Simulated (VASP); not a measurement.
OSZICAR of a VASP run on TiSe2 (1T layered):

### OSZICAR
```
...
       N       E                     dE             d eps       ncg     rms          rms(c)
DAV:   1    -0.196064882390E+02   -0.15967E+01   -0.93431E+01  1680   0.886E+01    0.113E+01
DAV:   2    -0.185827999216E+02    0.10237E+01   -0.21833E+01  1880   0.418E+01    0.580E+00
DAV:   3    -0.180408437101E+02    0.54196E+00   -0.11174E+01  2112   0.229E+01    0.376E+00
DAV:   4    -0.178049321463E+02    0.23591E+00   -0.17369E+00  2024   0.113E+01    0.115E+00
DAV:   5    -0.178239197638E+02   -0.18988E-01   -0.98188E-02  2000   0.241E+00    0.689E-01
DAV:   6    -0.178327615023E+02   -0.88417E-02   -0.22183E-02  2600   0.614E-01    0.353E-01
DAV:   7    -0.178357222246E+02   -0.29607E-02   -0.25706E-03  2024   0.337E-01    0.118E-01
DAV:   8    -0.178365606517E+02   -0.83843E-03   -0.32084E-03  2640   0.274E-01    0.879E-02
DAV:   9    -0.178365976316E+02   -0.36980E-04   -0.39528E-04  1976   0.163E-01    0.118E-02
DAV:  10    -0.178365980553E+02   -0.42370E-06   -0.17149E-05  2328   0.330E-02    0.449E-03
DAV:  11    -0.178365984086E+02   -0.35329E-06   -0.77692E-07  1928   0.653E-03    0.417E-03
DAV:  12    -0.178365985162E+02   -0.10760E-06   -0.41460E-07  1648   0.652E-03    0.678E-04
DAV:  13    -0.178365985289E+02   -0.12704E-07   -0.14510E-08   816   0.109E-03
   5 F= -.14292253E+02 E0= -.14292071E+02  d E =-.287910E+00
       N       E                     dE             d eps       ncg     rms          rms(c)
DAV:   1    -0.182972203730E+02   -0.46062E+00   -0.30874E+01  1600   0.602E+01    0.511E+00
DAV:   2    -0.182182612616E+02    0.78959E-01   -0.84212E+00  1872   0.216E+01    0.450E+00
DAV:   3    -0.179216988602E+02    0.29656E+00   -0.36476E+00  2096   0.133E+01    0.193E+00
DAV:   4    -0.178570372589E+02    0.64662E-01   -0.42178E-01  2144   0.518E+00    0.526E-01
DAV:   5    -0.178564905525E+02    0.54671E-03   -0.24530E-02  1720   0.129E+00    0.302E-01
DAV:   6    -0.178566714562E+02   -0.18090E-03   -0.17399E-03  2440   0.301E-01    0.190E-01
DAV:   7    -0.178567654621E+02   -0.94006E-04   -0.43996E-04  1888   0.196E-01    0.441E-02
DAV:   8    -0.178567608073E+02    0.46548E-05   -0.12238E-04  2208   0.804E-02    0.194E-02
DAV:   9    -0.178567615484E+02   -0.74116E-06   -0.66337E-06  1880   0.235E-02    0.605E-03
DAV:  10    -0.178567614021E+02    0.14630E-06   -0.91776E-07  1928   0.833E-03    0.226E-03
DAV:  11    -0.178567614023E+02   -0.18417E-09   -0.10574E-07   864   0.303E-03
   6 F= -.14392179E+02 E0= -.14392243E+02  d E =-.999259E-01
       N       E                     dE             d eps       ncg     rms          rms(c)
DAV:   1    -0.179018389454E+02   -0.45078E-01   -0.48008E+00  1632   0.241E+01    0.208E+00
DAV:   2    -0.178931334441E+02    0.87055E-02   -0.14017E+00  1936   0.923E+00    0.175E+00
DAV:   3    -0.178418219486E+02    0.51311E-01   -0.53613E-01  2168   0.505E+00    0.740E-01
DAV:   4    -0.178322538269E+02    0.95681E-02   -0.53592E-02  2384   0.198E+00    0.204E-01
DAV:   5    -0.178322317973E+02    0.22030E-04   -0.27245E-03  1688   0.476E-01    0.118E-01
DAV:   6    -0.178322690151E+02   -0.37218E-04   -0.25452E-04  2392   0.123E-01    0.599E-02
DAV:   7    -0.178322719919E+02   -0.29768E-05   -0.93880E-05  2096   0.883E-02    0.192E-02
DAV:   8    -0.178322719633E+02    0.28645E-07   -0.97941E-06  1896   0.271E-02    0.727E-03
DAV:   9    -0.178322718932E+02    0.70066E-07   -0.37247E-07  1920   0.529E-03
   7 F= -.14401326E+02 E0= -.14401398E+02  d E =-.109073E+00
       N       E                     dE             d eps       ncg     rms          rms(c)
DAV:   1    -0.178391478765E+02   -0.68759E-02   -0.10672E-01  1632   0.359E+00    0.319E-01
DAV:   2    -0.178390905488E+02    0.57328E-04   -0.34465E-02  1976   0.147E+00    0.269E-01
DAV:   3    -0.178377905087E+02    0.13000E-02   -0.11862E-02  2200   0.753E-01    0.108E-01
DAV:   4    -0.178375864422E+02    0.20407E-03   -0.94298E-04  2448   0.262E-01    0.267E-02
DAV:   5    -0.178375880484E+02   -0.16062E-05   -0.40003E-05  1688   0.569E-02    0.165E-02
DAV:   6    -0.178375883627E+02   -0.31428E-06   -0.66921E-06  2480   0.193E-02    0.783E-03
DAV:   7    -0.178375882206E+02    0.14213E-06   -0.11829E-06  2160   0.104E-02    0.307E-03
DAV:   8    -0.178375881916E+02    0.28923E-07   -0.14415E-07   912   0.364E-03
   8 F= -.14401570E+02 E0= -.14401671E+02  d E =-.109317E+00
       N       E                     dE             d eps       ncg     rms          rms(c)
DAV:   1    -0.180087999164E+02   -0.17121E+00   -0.28379E+00  2104   0.196E+01    0.276E+00
DAV:   2    -0.179876330937E+02    0.21167E-01   -0.16546E+00  1976   0.113E+01    0.164E+00
DAV:   3    -0.179183533770E+02    0.69280E-01   -0.62867E-01  2112   0.529E+00    0.579E-01
DAV:   4    -0.179131533350E+02    0.52000E-02   -0.41238E-02  1752   0.185E+00    0.184E-01
DAV:   5    -0.179142281421E+02   -0.10748E-02   -0.54658E-03  2128   0.450E-01    0.135E-01
DAV:   6    -0.179145942793E+02   -0.36614E-03   -0.95760E-04  2456   0.175E-01    0.882E-02
DAV:   7    -0.179147503942E+02   -0.15611E-03   -0.16901E-04  2064   0.927E-02    0.324E-02
DAV:   8    -0.179147797860E+02   -0.29392E-04   -0.20206E-04  2256   0.679E-02    0.917E-03
DAV:   9    -0.179147812619E+02   -0.14759E-05   -0.85171E-06  1912   0.215E-02    0.632E-03
DAV:  10    -0.179147810079E+02    0.25402E-06   -0.14419E-06  2208   0.582E-03    0.280E-03
DAV:  11    -0.179147810182E+02   -0.10333E-07   -0.78436E-08   864   0.265E-03
   9 F= -.14407573E+02 E0= -.14407356E+02  d E =-.600298E-02
       N       E                     dE             d eps       ncg     rms          rms(c)
DAV:   1    -0.179086017982E+02    0.61792E-02   -0.28090E-02  2096   0.193E+00    0.267E-01
DAV:   2    -0.179083137900E+02    0.28801E-03   -0.14149E-02  1912   0.106E+00    0.155E-01
DAV:   3    -0.179077347679E+02    0.57902E-03   -0.60908E-03  2104   0.518E-01    0.645E-02
DAV:   4    -0.179076700069E+02    0.64761E-04   -0.52620E-04  1816   0.209E-01    0.202E-02
DAV:   5    -0.179076822279E+02   -0.12221E-04   -0.52611E-05  2096   0.506E-02    0.120E-02
DAV:   6    -0.179076869228E+02   -0.46950E-05   -0.91379E-06  2616   0.144E-02    0.862E-03
DAV:   7    -0.179076891642E+02   -0.22413E-05   -0.30257E-06  1864   0.146E-02    0.188E-03
DAV:   8    -0.179076892347E+02   -0.70512E-07   -0.12409E-06  2024   0.620E-03    0.119E-03
DAV:   9    -0.179076892939E+02   -0.59195E-07   -0.95307E-08  1168   0.262E-03
  10 F= -.14407640E+02 E0= -.14407459E+02  d E =-.607011E-02
       N       E                     dE             d eps       ncg     rms          rms(c)
DAV:   1    -0.178924749491E+02    0.15214E-01   -0.68306E-01  1672   0.102E+01    0.119E+00
DAV:   2    -0.178915351621E+02    0.93979E-03   -0.33034E-01  2080   0.497E+00    0.744E-01
DAV:   3    -0.178784959694E+02    0.13039E-01   -0.13758E-01  2120   0.252E+00    0.340E-01
DAV:   4    -0.178772179659E+02    0.12780E-02   -0.89926E-03  2288   0.895E-01    0.873E-02
DAV:   5    -0.178773740819E+02   -0.15612E-03   -0.65378E-04  2000   0.195E-01    0.650E-02
DAV:   6    -0.178774939924E+02   -0.11991E-03   -0.35126E-04  2520   0.117E-01    0.190E-02
DAV:   7    -0.178774989456E+02   -0.49532E-05   -0.18799E-05  1688   0.316E-02    0.455E-03
DAV:   8    -0.178774985915E+02    0.35407E-06   -0.15652E-06  2464   0.838E-03    0.281E-03
DAV:   9    -0.178774985534E+02    0.38100E-07   -0.21482E-07  1312   0.434E-03
  11 F= -.14405538E+02 E0= -.14405204E+02  d E =0.210187E-02
       N       E                     dE             d eps       ncg     rms          rms(c)
DAV:   1    -0.179054608821E+02   -0.27962E-01   -0.29322E-01  1664   0.669E+00    0.791E-01
DAV:   2    -0.179056519904E+02   -0.19111E-03   -0.15870E-01  2104   0.340E+00    0.515E-01
DAV:   3    -0.178992010034E+02    0.64510E-02   -0.61791E-02  2128   0.168E+00    0.215E-01
DAV:   4    -0.178986873692E+02    0.51363E-03   -0.34354E-03  2264   0.554E-01    0.534E-02
DAV:   5    -0.178987458068E+02   -0.58438E-04   -0.27432E-04  2040   0.120E-01    0.417E-02
DAV:   6    -0.178987878594E+02   -0.42053E-04   -0.14545E-04  2560   0.758E-02    0.139E-02
DAV:   7    -0.178987889812E+02   -0.11218E-05   -0.96470E-06  1720   0.219E-02    0.276E-03
DAV:   8    -0.178987890675E+02   -0.86365E-07   -0.70113E-07  2128   0.600E-03
  12 F= -.14408488E+02 E0= -.14408238E+02  d E =-.848153E-03
       N       E                     dE             d eps       ncg     rms          rms(c)
DAV:   1    -0.178985948776E+02    0.19410E-03   -0.32127E-05  1672   0.700E-02    0.810E-03
DAV:   2    -0.178985949878E+02   -0.11020E-06   -0.17177E-05  2128   0.351E-02    0.543E-03
DAV:   3    -0.178985942287E+02    0.75912E-06   -0.67653E-06  2096   0.176E-02    0.225E-03
DAV:   4    -0.178985942436E+02   -0.14927E-07   -0.38027E-07  1672   0.573E-03
  13 F= -.14408488E+02 E0= -.14408237E+02  d E =-.848266E-03
       N       E                     dE             d eps       ncg     rms          rms(c)
DAV:   1    -0.179014186192E+02   -0.28244E-02   -0.14284E-02  1712   0.151E+00    0.120E-01
DAV:   2    -0.179012441940E+02    0.17443E-03   -0.79769E-04  1680   0.279E-01    0.614E-02
DAV:   3    -0.179011804954E+02    0.63699E-04   -0.27440E-04  2384   0.152E-01    0.217E-02
DAV:   4    -0.179011799401E+02    0.55529E-06   -0.39766E-05  1888   0.602E-02    0.104E-02
DAV:   5    -0.179011793002E+02    0.63993E-06   -0.14997E-05  2360   0.225E-02    0.920E-03
DAV:   6    -0.179011791248E+02    0.17545E-06   -0.35323E-06  2440   0.144E-02    0.387E-03
DAV:   7    -0.179011790210E+02    0.10372E-06   -0.21439E-07  1560   0.452E-03    0.181E-03
DAV:   8    -0.179011789619E+02    0.59122E-07   -0.78251E-08   840   0.272E-03
  14 F= -.14408546E+02 E0= -.14408260E+02  d E =-.581904E-04
```

### Question
Which electronic solver shows in the log?

### Answer
It is blocked Davidson (ALGO = Normal, or the opening steps of other solvers). The INCAR had ALGO = Normal.

### Question
Can the final energy be trusted as converged?

### Answer
Self-consistency was reached. It stopped with EDIFF = 1E-7, NELM = 100, NSW = 40 and EDIFFG = -0.01 after 14 ionic steps (PBE GGA, plane waves, VASP's PBE PAW potentials (set 64)). Energy and stress use the plane-wave basis of the starting cell. Without a dispersion term in the relaxation, distances and binding between the weakly bound layers, chains or molecules are unreliable, and so is what depends on them.

The compound is TiSe2 in the 1T layered structure. This run relaxes it under an external pressure of 10 GPa. Symmetry was kept, so distortions that lower it aren't found.
